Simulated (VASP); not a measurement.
Method: LDA (Ceperley-Alder, Perdew-Zunger), VASP's LDA PAW potentials (set 64) (plane waves; VASP).

VASP ran on this input.

KPOINTS:
```
Automatic mesh
0
Gamma
6 6 4
0 0 0
```

### KPOINTS_OPT
```
k-points along high-symmetry lines
15
Line-mode
Reciprocal
  0.000000   0.000000   0.000000 ! GAMMA
  0.500000   0.500000   0.000000 ! S

  0.000000   0.000000   0.000000 ! GAMMA
  0.000000   0.000000   0.500000 ! Z

  0.000000   0.000000   0.000000 ! GAMMA
  0.500000   0.000000   0.000000 ! X

  0.000000   0.000000   0.000000 ! GAMMA
  0.000000   0.500000   0.000000 ! Y

  0.000000   0.000000   0.000000 ! GAMMA
  0.500000   0.000000   0.500000 ! U

  0.000000   0.000000   0.000000 ! GAMMA
  0.000000   0.500000   0.500000 ! T

  0.500000   0.500000   0.000000 ! S
  0.500000   0.500000   0.500000 ! R

  0.000000   0.000000   0.500000 ! Z
  0.500000   0.500000   0.500000 ! R
```

### POSCAR
```
InP
5.7526250
  0.7243803476   0.0000000000   0.0000000000
  0.0000000000   0.7243803476   0.0000000000
  0.0000000000   0.0000000000   1.0000000209
In P
2 2
Cartesian
  0.0000000000   0.0000000000   0.0000000000
  0.3621901738   0.3621901738   0.5000000105
  0.3621901738   0.0000000000   0.2500000052
  0.0000000000   0.3621901738   0.7500000157
```

### INCAR
```
SYSTEM = InP
PREC = Accurate
ENCUT = 400
EDIFF = 1E-6
NELM = 100
ALGO = Normal
LREAL = .FALSE.
LASPH = .TRUE.
ISMEAR = 0
SIGMA = 0.05
LMAXMIX = 4
LWAVE = .TRUE.
LCHARG = .FALSE.
LORBIT = 11
ISIF = 2
```

POTCAR, in this order: In_d P (LDA.64 set). Program: vasp_std.

Output of the run:

OSZICAR:
```
       N       E                     dE             d eps       ncg     rms          rms(c)
DAV:   1     0.275166367990E+03    0.27517E+03   -0.14597E+04  1320   0.156E+03
DAV:   2     0.642489636450E+01   -0.26874E+03   -0.26410E+03  1380   0.386E+02
DAV:   3    -0.191872891668E+02   -0.25612E+02   -0.25409E+02  1648   0.142E+02
DAV:   4    -0.201574986483E+02   -0.97021E+00   -0.96822E+00  1618   0.295E+01
DAV:   5    -0.202120684805E+02   -0.54570E-01   -0.54564E-01  2054   0.589E+00    0.839E+00
DAV:   6    -0.194198529051E+02    0.79222E+00   -0.17678E+00  1794   0.185E+01    0.483E+00
DAV:   7    -0.193453429019E+02    0.74510E-01   -0.60121E-01  2070   0.490E+00    0.160E+00
DAV:   8    -0.193334642467E+02    0.11879E-01   -0.75129E-02  2022   0.326E+00    0.664E-01
DAV:   9    -0.193326578723E+02    0.80637E-03   -0.14200E-02  1830   0.187E+00    0.222E-01
DAV:  10    -0.193322216044E+02    0.43627E-03   -0.17297E-03  2058   0.610E-01    0.111E-01
DAV:  11    -0.193322318940E+02   -0.10290E-04   -0.37921E-04  2034   0.170E-01    0.113E-01
DAV:  12    -0.193322290605E+02    0.28335E-05   -0.52390E-05  1646   0.472E-02    0.266E-02
DAV:  13    -0.193322283508E+02    0.70972E-06   -0.41991E-06  1364   0.230E-02
   1 F= -.19332228E+02 E0= -.19332228E+02  d E =-.921442E-13
       N       E                     dE             ncg
       N       E                     dE             ncg
       N       E                     dE             ncg
       N       E                     dE             ncg
```

### OUTCAR
```
------------------------ aborting loop because EDIFF is reached ----------------------------------------
  FORCE on cell =-STRESS in cart. coord.  units (eV):
  Direction    XX          YY          ZZ          XY          YZ          ZX
  --------------------------------------------------------------------------------------
  Total       -0.6149777     -0.6149777     -0.0439706      0.0000000      0.0000000      0.0000000
  in kB       -9.8636675     -9.8636675     -0.7052470      0.0000000      0.0000000      0.0000000
  external PRESSURE =      -6.8108607 kB  Pullay stress =       0.0000000 kB
  volume of cell :       99.89
      direct lattice vectors                 reciprocal lattice vectors
     4.167088497  0.000000000  0.000000000     0.239975705  0.000000000  0.000000000
     0.000000000  4.167088497  0.000000000     0.000000000  0.239975705  0.000000000
     0.000000000  0.000000000  5.752625120     0.000000000  0.000000000  0.173833681
  FREE ENERGIE OF THE ION-ELECTRON SYSTEM (eV)
  ---------------------------------------------------
  free  energy   TOTEN  =       -19.3322283508 eV

  energy  without entropy=      -19.3322283508  energy(sigma->0) =      -19.33222835

 total charge

# of ion       s       p       d       tot
------------------------------------------
    1        0.845   0.792   9.897  11.534
    2        0.845   0.792   9.897  11.534
    3        1.034   1.487   0.000   2.522
    4        1.034   1.487   0.000   2.522
--------------------------------------------------
tot          3.759   4.559  19.794  28.112
```
(Selected blocks of OUTCAR.)

The compound is InP in the zinc blende structure. This cell is a film held at an in-plane strain of +1 % and +1 %.
